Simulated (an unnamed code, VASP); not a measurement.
# Si3Cl2 (armchair Si ribbon N=3 Cl edges): VASP beside the unnamed code, part 2 of 2

Wanted: the spread between two codes on one cell, functional and k mesh. Of the first pair: The structure shown is the start of the unnamed-code relaxation below; VASP solves that cell, so the two are compared at the walk's first step.

VASP 6.6.1 and the unnamed code.

So far: The structure; the unnamed code: relaxation, PBE; VASP: single point, PBE, start cell, pair 1.

**4. Differences**

Known differences besides the potentials themselves: the cutoff is 420 eV in the unnamed code and 400 eV in VASP. Total energies have different zeros and are not compared.

Forces (eV/Å; atoms numbered as in POSCAR):

```
atom         unnamed x, y, z            VASP x, y, z
 Si1    -0.503, 0.396, 0.322    -0.527, 0.395, 0.305
 Si2     0.503, 0.396, 0.322     0.527, 0.395, 0.305
 Si3  -0.503, -0.396, -0.322  -0.527, -0.395, -0.305
 Si4   0.503, -0.396, -0.322   0.527, -0.395, -0.305
 Si5    0.000, 0.286, -0.151    0.000, 0.283, -0.150
 Si6    0.000, -0.286, 0.151    0.000, -0.283, 0.150
 Cl7   1.029, -0.582, -4.152   1.058, -0.581, -4.169
 Cl8  -1.029, -0.582, -4.152  -1.058, -0.581, -4.169
 Cl9     1.029, 0.582, 4.152     1.058, 0.581, 4.169
Cl10    -1.029, 0.582, 4.152    -1.058, 0.581, 4.169
```

The forces differ by 16 meV/Å r.m.s., which is 1.0 % of the r.m.s. force of 1.609 eV/Å (both taken over all components).

**5. The unnamed code: relaxation, PBE**

This run makes the geometry at which the two programs are then compared. The cell compared in this pair holds 761.17 Å³, against 733.49 Å³ for the pair before.

The structure compared here is the end of the unnamed-code relaxation.

This is the run of step 2 again, met here at its other cell.

**6. VASP: single point, PBE, cell relaxed in part, pair 2**

The same cell, functional, mesh and smearing now go to VASP, with its own data sets.

INCAR reads:

```
SYSTEM = Si3Cl2
PREC = Accurate
ENCUT = 500
EDIFF = 1E-06
NELM = 120
ISMEAR = -1
SIGMA = 0.05
LREAL = .FALSE.
ALGO = Normal
GGA = PE
NBANDS = 36
LORBIT = 11
LWAVE = .FALSE.
LCHARG = .FALSE.
ISIF = 2
LASPH = .TRUE.
GGA_COMPAT = .FALSE.
EFERMI = MIDGAP
KPAR = 2
```

POSCAR reads:

```
Si3Cl2
1.0
   14.5860000000      0.0000000000      0.0000000000
    0.0000000000      7.4500000000      0.0000000000
    0.0000000000      0.0000000000      7.0046675373
Si Cl
6 4
Direct
    0.3802493992      0.5559639609      0.0146914715
    0.6197506008      0.5559639609      0.0146914715
    0.3802493992      0.4440360391      0.3186418615
    0.6197506008      0.4440360391      0.3186418615
    0.5000000000      0.5422349084      0.5049998277
    0.5000000000      0.4577650916      0.8283335053
    0.2488638721      0.4494149517      0.4288384564
    0.7511361279      0.4494149517      0.4288384564
    0.2488638721      0.5505850483      0.9044948766
    0.7511361279      0.5505850483      0.9044948766
```

KPOINTS reads:

```
Automatic mesh
0
Gamma
1 1 12
0 0 0
```

The projector-augmented-wave data sets are Si and Cl (PBE family, release 64).

Command:

```
mpirun -np 2 vasp_std
```

Numbers of over 12 decimals in the logs are rounded to 6 here.

The program printed:

```text
[... set-up lines as in an earlier step ...]
 entering main loop
       N       E                     dE             d eps       ncg     rms          rms(c)
DAV:   1     0.368703734165E+03    0.36870E+03   -0.16032E+04   504   0.993E+02
DAV:   2     0.311863568534E+02   -0.33752E+03   -0.32416E+03   736   0.186E+02
DAV:   3    -0.386850772294E+02   -0.69871E+02   -0.68997E+02   572   0.875E+01
DAV:   4    -0.417388544890E+02   -0.30538E+01   -0.30386E+01   648   0.227E+01
[...]
DAV:  21    -0.406861078539E+02   -0.39879E-05   -0.13791E-06   412   0.491E-03    0.633E-03
DAV:  22    -0.406861091485E+02   -0.12945E-05   -0.29792E-07   404   0.287E-03    0.300E-03
DAV:  23    -0.406861094344E+02   -0.28595E-06   -0.35176E-07   408   0.264E-03
   1 F= -.40686109E+02 E0= -.40685890E+02  d E =-.438798E-03
```

Parts of OUTCAR (step 6):

```text
  Total       -0.4269820      1.0217933     -0.0964817      0.0000000      0.0066278      0.0000000
  in kB       -0.8987526      2.1507684     -0.2030839      0.0000000      0.0139509      0.0000000
  external PRESSURE =       0.3496440 kB  Pullay stress =       0.0000000 kB

 POSITION                                       TOTAL-FORCE (eV/Angst)
 -----------------------------------------------------------------------------------
      5.54632      4.14193      0.10291        -0.040429     -0.008854     -0.017486
      9.03968      4.14193      0.10291         0.040429     -0.008854     -0.017486
      5.54632      3.30807      2.23198        -0.040429      0.008854      0.017486
      9.03968      3.30807      2.23198         0.040429      0.008854      0.017486
      7.29300      4.03965      3.53736         0.000000     -0.015073      0.005575
      7.29300      3.41035      5.80220         0.000000      0.015073     -0.005575
      3.62993      3.34814      3.00387         0.044403     -0.000073     -0.018756
     10.95607      3.34814      3.00387        -0.044403     -0.000073     -0.018756
      3.62993      4.10186      6.33569         0.044403      0.000073      0.018756
     10.95607      4.10186      6.33569        -0.044403      0.000073      0.018756
 -----------------------------------------------------------------------------------
    total drift:                                0.000000     -0.000000     -0.000000

  FREE ENERGIE OF THE ION-ELECTRON SYSTEM (eV)
  ---------------------------------------------------
  free  energy   TOTEN  =       -40.6861094344 eV

  energy  without entropy=      -40.6856706365  energy(sigma->0) =      -40.68589004

[... 1 part as in an earlier step ...]

[... 2 further parts left out ...]
[key lines of the parts left out:]
E-fermi :  -2.3000
```

**7. Differences**

What differs besides the data sets and the points named for the pairs above, as far as they apply: the cutoff is 420 eV in the unnamed code and 500 eV in VASP; the unnamed code's pressure holds a Pulay correction, VASP's none. Total energies have different zeros and are not compared.

Compared:

| quantity | unnamed code | VASP | difference |
| --- | --- | --- | --- |
| pressure (GPa) | 0.08 | 0.03 | +0.05 |
| gap on the k mesh (eV) | 0.693 | 0.692 | 0.000 |

Forces (eV/Å; atoms numbered as in POSCAR):

```csv
atom,"unnamed code x, y, z","VASP x, y, z"
Si1,"0.001, 0.000, 0.000","-0.040, -0.009, -0.017"
Si2,"-0.001, 0.000, 0.000","0.040, -0.009, -0.017"
Si3,"0.001, 0.000, 0.000","-0.040, 0.009, 0.017"
Si4,"-0.001, 0.000, 0.000","0.040, 0.009, 0.017"
Si5,"0.000, -0.004, 0.005","0.000, -0.015, 0.006"
Si6,"0.000, 0.004, -0.005","0.000, 0.015, -0.006"
Cl7,"0.001, 0.001, -0.001","0.044, 0.000, -0.019"
Cl8,"-0.001, 0.001, -0.001","-0.044, 0.000, -0.019"
Cl9,"0.001, -0.001, 0.001","0.044, 0.000, 0.019"
Cl10,"-0.001, -0.001, 0.001","-0.044, 0.000, 0.019"
```

The forces differ by 24 meV/Å r.m.s., where the r.m.s. force is 0.002 eV/Å in the unnamed code and 0.024 eV/Å in VASP: the atoms lie near their places of rest in the unnamed code, so a percentage would say little (all taken over all components). A gap on the mesh is an upper bound, since the band edges may lie between its points.

**8. Results**

| Item | Value |
| --- | --- |
| r.m.s. force difference (single point, PBE, start cell, pair 1) | 1.0 % of the r.m.s. force |
| r.m.s. force difference (single point, PBE, cell relaxed in part, pair 2) | 24 meV/Å |

In words: The r.m.s. force difference is 24 meV/Å (single point, PBE, cell relaxed in part, pair 2), beyond the 12 meV/Å picked in this series as the mark of a large difference. What causes the difference of the single point, PBE, cell relaxed in part, pair 2 pair stays open here. How closely two codes agree says nothing of how well the functional describes the real material.

[Lines on the potential files, build, host, timing and source positions are cut from VASP's logs without a mark.]

[Logs are printed without paths, hosts, clocks, repeated set-up lines and the standing remarks that a program may print on its own settings, such as how far it seeks lower states.]

[Hosts, paths, dates, database ids (printed as entryN), source tags and the programs' standing remarks are cut or masked in the printed files.]

[VASP runs that did not converge can be left out without a line of their own.]
